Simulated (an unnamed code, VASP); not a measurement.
# Al32P31 (V_P): VASP beside the unnamed code, part 2 of 2

Wanted: the spread between two codes on one cell, functional and k mesh. The cell is taken from a series of runs on this material, whose earlier steps may have relaxed, scaled, displaced or heated it; both programs get it as it stands.

VASP 6.6.1 and the unnamed code.

So far. Step 2 (VASP: single point, HSE06): The run ends at a pressure of -0.89 GPa, with forces up to 0.70 eV/Å.

In doubt: the hybrid run may have settled on a false gap or state, so the values of those runs are not to be relied on; a hybrid run on one k-point, which bears on gaps, levels and energies.

## Step 3: unnamed code: single point, HSE06

Level of this step: the unnamed code beside VASP: Kohn-Sham DFT, plane waves, HSE06 (unnamed code).

The unnamed code runs on its default PAW (the set named soft_2) files.

The same cell, functional, mesh and smearing now go to the unnamed code.

File input.yaml:

```yaml
crystal:
  lattice:
    - [10.94, 0.0, 0.0]
    - [0.0, 0.0, -10.94]
    - [0.0, 10.94, 0.0]
  atoms:
    - { symbol: Al, position: [0.00020966453, -0.00124269492, -0.00083578971] }
    - { symbol: Al, position: [-0.00018756893, 0.25130956398, 0.25168443097] }
    - { symbol: Al, position: [0.24865974167, -0.00116546988, 0.25242229513] }
    - { symbol: Al, position: [0.24868625567, 0.25198653177, -0.00076712108] }
    - { symbol: P, position: [0.12792016506, 0.12907204034, 0.37594241217] }
    - { symbol: P, position: [0.12797116411, 0.37554306967, 0.12947424311] }
    - { symbol: P, position: [0.37337521529, 0.12744041329, 0.12786910586] }
    - { symbol: Al, position: [0.00127149102, 0.0004176366, 0.49994683044] }
    - { symbol: Al, position: [0.0014802205, 0.25044067948, 0.75003696104] }
    - { symbol: Al, position: [0.24863233364, 0.00012809363, 0.75055802991] }
    - { symbol: Al, position: [0.25932575704, 0.26109902977, 0.49020348029] }
    - { symbol: P, position: [0.12498987778, 0.12532599647, 0.87567129434] }
    - { symbol: P, position: [0.12774125652, 0.37548393086, 0.62199159244] }
    - { symbol: P, position: [0.37481872801, 0.12856509052, 0.62225644835] }
    - { symbol: P, position: [0.37445982315, 0.37524662547, 0.87560995475] }
    - { symbol: Al, position: [0.00128261024, 0.49954068676, 0.00084251106] }
    - { symbol: Al, position: [0.00149958545, 0.74966413908, 0.25084514215] }
    - { symbol: Al, position: [0.25938281096, 0.48974798162, 0.26159131881] }
    - { symbol: Al, position: [0.24865104717, 0.75009341113, 0.00055324878] }
    - { symbol: P, position: [0.12772744705, 0.62159091223, 0.37587908783] }
    - { symbol: P, position: [0.12500973658, 0.87526542527, 0.12571478004] }
    - { symbol: P, position: [0.37482962658, 0.62183008128, 0.12900207486] }
    - { symbol: P, position: [0.37444693525, 0.87519543528, 0.37566266082] }
    - { symbol: Al, position: [-0.00043358344, 0.49913993664, 0.49953586484] }
    - { symbol: Al, position: [0.00010007721, 0.75157791832, 0.75195534798] }
    - { symbol: Al, position: [0.24882898196, 0.49890122025, 0.75196577255] }
    - { symbol: Al, position: [0.24884779139, 0.75148755896, 0.49931732549] }
    - { symbol: P, position: [0.12477227197, 0.62493702303, 0.8757550811] }
    - { symbol: P, position: [0.12479890248, 0.87534870195, 0.62532709437] }
    - { symbol: P, position: [0.37382724408, 0.62184550598, 0.62228427701] }
    - { symbol: P, position: [0.37485765055, 0.87480981248, 0.87523888552] }
    - { symbol: Al, position: [0.50084350818, -0.00028919482, 0.00012307801] }
    - { symbol: Al, position: [0.49729216463, 0.25349558683, 0.25390040394] }
    - { symbol: Al, position: [0.74851153992, -4.905706e-05, 0.25098190841] }
    - { symbol: Al, position: [0.74852552396, 0.25055210713, 0.00034009173] }
    - { symbol: P, position: [0.62243401744, 0.12772763481, 0.37633139836] }
    - { symbol: P, position: [0.62245311882, 0.37591785004, 0.12812648738] }
    - { symbol: P, position: [0.8748879567, 0.12511954332, 0.12553241387] }
    - { symbol: P, position: [0.87444020423, 0.37525895349, 0.37566739548] }
    - { symbol: Al, position: [0.49985036372, -0.00130051358, 0.49940865013] }
    - { symbol: Al, position: [0.50031816843, 0.25157711004, 0.75178251043] }
    - { symbol: Al, position: [0.74909005388, -0.00126009826, 0.75192235514] }
    - { symbol: Al, position: [0.74950120686, 0.2516827846, 0.4998032879] }
    - { symbol: P, position: [0.62457189869, 0.12530140291, 0.87555485689] }
    - { symbol: P, position: [0.62110784689, 0.37555424087, 0.62179825152] }
    - { symbol: P, position: [0.87428834527, 0.12511813943, 0.62533726668] }
    - { symbol: P, position: [0.87498565002, 0.37497400203, 0.87523757124] }
    - { symbol: Al, position: [0.49985538063, 0.49900377842, -0.00088936344] }
    - { symbol: Al, position: [0.50033631538, 0.75142255758, 0.25197089505] }
    - { symbol: Al, position: [0.74947836869, 0.49939817718, 0.25212461239] }
    - { symbol: Al, position: [0.74912040456, 0.75146002131, -0.0008585629] }
    - { symbol: P, position: [0.62108822255, 0.62141570134, 0.37596291046] }
    - { symbol: P, position: [0.62460592887, 0.87515252087, 0.12568426628] }
    - { symbol: P, position: [0.87430004768, 0.62490594548, 0.12555523245] }
    - { symbol: P, position: [0.87497069789, 0.87482174756, 0.37539064047] }
    - { symbol: Al, position: [0.48912924216, 0.48925858571, 0.48965658184] }
    - { symbol: Al, position: [0.50092373795, 0.74983104506, 0.75021544442] }
    - { symbol: Al, position: [0.74799162471, 0.49950004603, 0.75024252707] }
    - { symbol: Al, position: [0.74800201545, 0.74978417391, 0.49991642511] }
    - { symbol: P, position: [0.62454310307, 0.62472857147, 0.87562171732] }
    - { symbol: P, position: [0.62456305546, 0.87521887468, 0.62512892074] }
    - { symbol: P, position: [0.8746284429, 0.62508502751, 0.62551081811] }
    - { symbol: P, position: [0.87457093283, 0.87520720538, 0.87562200582] }
  host:
    repeats: [2, 2, 2]
    atoms:
      - { symbol: Al, position: [0.0, 0.0, 0.0] }
      - { symbol: Al, position: [0.0, 0.5, 0.5] }
      # ... 6 more atoms of the perfect host
basis:
  ecutwfc: 420
  xc_grid: 2
hamiltonian:
  xc: hse06
kpoints:
  mp_grid: { grid: [1, 1, 1] }
magnetization:
  spin_polarized: true
  initial_magnetization: 1
  spin_locking: { lock_magnetization: hard }
scf:
  occupations: { method: fermi_dirac, width: 0.01 }
  max_iter: 80
  n_extra_bands: 16
  lower_state_search: "off"
output:
  forces: true
checkpoint:
  read: "../exc.ground.q0_M1.run"
  write: "../exc0_q0_M1.ground.lm0.4.run"
  compress: false
  write_wavefunctions: false
  write_every: 100000
```

Command:

```
$ dft run input.yaml --threads 4 --pin off --max-ram 11304MiB --backend cpu --events-out ev --progress --plain --runs-dir out
```

Numbers of over 12 decimals in the logs are rounded to 6 here.

Log:

```text
Warning: the band count 142 (scf.n_extra_bands) hosts the net moment |M| = 1.0000 μB (N_el = 251) but caps the reachable moment at 2·n_bands − N_el = 33.0000 μB, below the 189 bands that the automatic rule leaves for it — a moment growing past the seed, or the majority channel's smearing tail, pins there with fewer empty majority states than that count leaves; raise or omit scf.n_extra_bands unless the cap is intended
Warning: checkpoint.read: the run can stay near the saved state's solution: 63 site(s) moved relative to the saved geometry (max |Δs| = 1.033e-2 fractional); the SCF starts from the saved state under `checkpoint.density_extrapolation: transplant`, in force with no word given; its orbitals are not used off its sites. A run without `checkpoint.read` takes nothing of the state. A lower free energy from it at the same positions (and U, V and field ramp, if any), with starting moments typed, shows a solution that this start missed, and an equal or higher one rules none out (checkpoint.read, Limitations, in the input reference)
scf.n_extra_bands = 16 over 126 filled bands (N_el = 251.0): the run solves 142 bands
exact exchange: scf.exx.singularity resolves to wigner_seitz, which cuts the screened interaction at the faces of the exchange supercell's Wigner-Seitz cell, so that each pair interacts once, at the shortest of its separations (the periodic images that this leaves out come, for a point-like exchange hole, to about 0.003 eV on a filled level). The cut falls within the interaction's reach, and what an exchange supercel [...]
Engine: dft, aarch64-unknown-linux-gnu
Pseudopotentials: kind: paw
Pseudopotential: Al, paw, valence charge 3, recommended cutoff 420 eV (normal), Al.paw
Pseudopotential: P, paw, valence charge 5, recommended cutoff 420 eV (normal), P.paw
Functional definition: HSE06
  parameter a = 0.25
  parameter omega = 0.11/bohr
  exchange = pbe_x - a*pbe_x_sr(omega) + a*exact_x_sr(omega)
  correlation = pbe_c
Crystal: 63 atoms, lattice volume = 1309.339 Å³
Basis set: ecut = 420 eV, 25677 PW (Γ), exchange–correlation on 150×150×150 points (8 copies of the dense FFT grid, shifted against one another)
Bands: 142, of which v1, the nominal top of the filled ones, is band 126 counted from 1 (125 counted from 0)
Symmetry: 1 space group operations
Space group: P1 (ITA 1), of the structure as read, at distance tolerance 1.1e-4 Å
Magnetic group: BNS 1.1 (UNI 1), of the structure as read, at distance tolerance 1.1e-4 Å
k-points: 1
Non-local potential: Al, projectors of the file, l = 0: 2, l = 1: 2, l = 2: 1
Non-local potential: P, projectors of the file, l = 0: 2, l = 1: 2, l = 2: 2
PAW form: soft (Blöchl's): semilocal exchange-correlation on the pseudo side does not see the compensation charge
PAW frozen core: Al, regenerated for the run's functional, and the local potential with it (the file was generated under x = pbe(κ = 0.804, μ = 0.219515), c = pbe(β = 0.066725))
PAW frozen core: P, regenerated for the run's functional, and the local potential with it (the file was generated under x = pbe(κ = 0.804, μ = 0.219515), c = pbe(β = 0.066725))
PAW one-centre angular grid: Al, 110 points (default); XC on 64 Gauss nodes
PAW one-centre angular grid: P, 110 points (default); XC on 64 Gauss nodes
Initial density: read from a saved state, or passed on in memory by an earlier SCF of this step, an earlier step, the calling program or the single point that the run made first, carried with its atoms to this geometry
Starting moments: Σ|m| = 1 μB on 63 of 63 sites; this step starts from the density that it was given
Initial wavefunctions: pseudopotential atomic-orbital guess
Functional: x = pbe(κ = 0.804, μ = 0.219515), c = pbe(β = 0.066725), warm-up for x = pbe(κ = 0.804, μ = 0.219515) + 0.25 (exact − pbe) at short range (hse, ω = 0.207870 Å⁻¹), c = pbe(β = 0.066725); HSE06 as pw.x's `hse` composes it (authors' and Libxc's form: `xc: wpbeh`)
[...]
Free energy (F): -40690.881950 eV
Frozen-core exchange: fock
Harris-Foulkes:  -40690.881950 eV  (|F-HF|=7.28e-11)
Internal energy: -40690.881950 eV  (E = F + TS)
E sigma→0 (E₀):  -40690.881950 eV
Entropy (-TS):   -0.000000 eV (-0.000 meV/atom)
Fermi energy:    6.494154 (↑ 6.494352, ↓ 5.507296) eV
--- Per-component energies (eV) ---
  E_band       = -104.473216
  E_kinetic    = 2924.763539
  E_local      = -2670.890173  (includes V_loc(G=0)·N_el)
  E_nonlocal   = 1362.982055
  E_hartree    = 837.622630
  E_xc         = -2600.505962
  E_vxc        = -2298.196844  (∫ρ·V_xc dr)
  E_exx        = -369.502042  (= α·E_x^exact, valence–valence)
  E_paw        = -32846.084127  (= ΣΔE_a)
  E_vpaw       = -359.373505  (= ΣTr[D̂ρ^β])
  E_aug_tail   = 0.000030  (compensation charges beyond the density's cutoff)
  E_ewald      = -7325.487546
  E_core_change = -3.780353  (= ΣΔE_core)
  E_smearing   = -0.000000  (= −TS)
  E_closure    = -0.000000  (closes the sum)
  Σ components = -40690.881950   (vs F -40690.881950, Δ=0.00e0)
--- Forces (eV/Å), atoms counted from 1 ---
  atom   1  Al     0.00450695     0.08525081    -0.08523517
  atom   2  Al     0.01377832    -0.07398843     0.07415260
  atom   3  Al    -0.01871215    -0.05642713    -0.07109402
  atom   4  Al    -0.01979232     0.07249539     0.05558660
  atom   5  P      0.12542127    -0.09032590    -0.09133743
  atom   6  P      0.12500763     0.09213762     0.09057006
  atom   7  P     -0.05173202     0.05317702    -0.05349332
  atom   8  Al     0.01011910     0.14499307    -0.08110991
  atom   9  Al     0.01783665    -0.09481199     0.13014451
  atom  10  Al    -0.05845429    -0.08692861    -0.08374617
  atom  11  Al    -0.40860233     0.40384948     0.34402428
  atom  12  P     -0.00847262    -0.01116548     0.00135765
  atom  13  P      0.11350538    -0.08729434    -0.02320351
  atom  14  P      0.11753557    -0.09791980    -0.11114197
  atom  15  P      0.02400810    -0.00961078     0.01992655
  atom  16  Al     0.01044886     0.08093932    -0.14426997
  atom  17  Al     0.01608493    -0.13052619     0.09634360
  atom  18  Al    -0.40925002    -0.34570710    -0.40482539
  atom  19  Al    -0.05890779     0.08377642     0.08498294
  atom  20  P      0.11517578     0.02320996     0.08896767
  atom  21  P     -0.00835049    -0.00088015     0.01100906
  atom  22  P      0.11820890     0.11193879     0.09776291
  atom  23  P      0.02372293    -0.01956427     0.00967941
  atom  24  Al     0.02445669     0.08682305    -0.08625495
[...]
atom  56  Al     0.32832695     0.42563281    -0.42546046
  atom  57  Al     0.03994847    -0.09513068     0.09623952
  atom  58  Al     0.00015215    -0.08842674    -0.14699409
  atom  59  Al    -0.00019632     0.14720789     0.08530655
  atom  60  P     -0.00378554    -0.01144650    -0.00862953
  atom  61  P     -0.00404088     0.00837962     0.01158940
  atom  62  P      0.00143489     0.00927768    -0.00855727
  atom  63  P      0.00226925    -0.00411054     0.00404774
  max |Σ_I F_I| component: 1.59e-4 eV/Å
--- Band table (eV) ---
  k-point 0 ↑: bands = [... 122 lower, 4.3012, 4.3043, 4.3075, 6.3255, 6.6633]
  k-point 0 ↓: bands = [... 122 lower, 4.3057, 4.3076, 4.3109, 6.6990, 6.7071]
  guard bands above this table: 15 of the run's 142 bands. The solve was not asked for them (output.publish_guard_bands: true or output.eigenvalues: true publishes all)
```

The job ended after 2.8 min (4 threads of Arm Neoverse V1, shared host; peak memory 2.1 GiB).

## Step 4: Comparison

Known differences besides the potentials themselves: exact exchange at q = 0 is treated differently, which shows on coarse meshes; VASP keeps PBE cores, the unnamed code makes them for the functional; the cutoff is 420 eV in the unnamed code and 400 eV in VASP (PREC = Accurate, projectors in real space); VASP takes a coarser grid for exact exchange (PRECFOCK = Fast). Total energies have different zeros and are not compared.

Both answers:

```
                             quantity  unnamed  VASP  difference
total moment, fixed by the input (μB)    1.00  1.00        0.00
```

Forces on 7 of the 63 atoms, those with the largest forces and the largest differences (eV/Å; atoms numbered as in POSCAR):

```
atom         unnamed x, y, z            VASP x, y, z
 Al8    -0.409, 0.404, 0.344    -0.421, 0.415, 0.353
Al11  -0.409, -0.346, -0.405  -0.422, -0.355, -0.415
Al18    0.219, -0.273, 0.272    0.232, -0.284, 0.283
Al29    0.328, 0.426, -0.425    0.339, 0.436, -0.436
 P38   0.118, -0.098, -0.111   0.122, -0.097, -0.110
 P42     0.118, 0.112, 0.098     0.122, 0.111, 0.097
 P56   -0.120, -0.094, 0.112   -0.118, -0.098, 0.112
```

The forces differ by 3.3 meV/Å r.m.s., which is 2.9 % of the r.m.s. force of 0.114 eV/Å (both taken over all components). VASP's last cycles still show a density residual of 3e-02, so its state may not be settled.

## Step 5: Summary of results

```yaml
r_m_s_force_difference_single_point_hse06: 3.3 meV/Å
```

In words: The r.m.s. force difference is 3.3 meV/Å (single point, HSE06), within the 12 meV/Å picked in this series as the mark of a large difference. How closely two codes agree says nothing of how well the functional describes the real material.

[Lines on the potential files, build, host, timing and source positions are cut from VASP's logs without a mark.]

[Logs are printed without paths, hosts, clocks, repeated set-up lines and the standing remarks that a program may print on its own settings, such as how far it seeks lower states.]

[Hosts, paths, dates, database ids (printed as entryN), source tags and the programs' standing remarks are cut or masked in the printed files.]

[VASP runs that did not converge can be left out without a line of their own.]
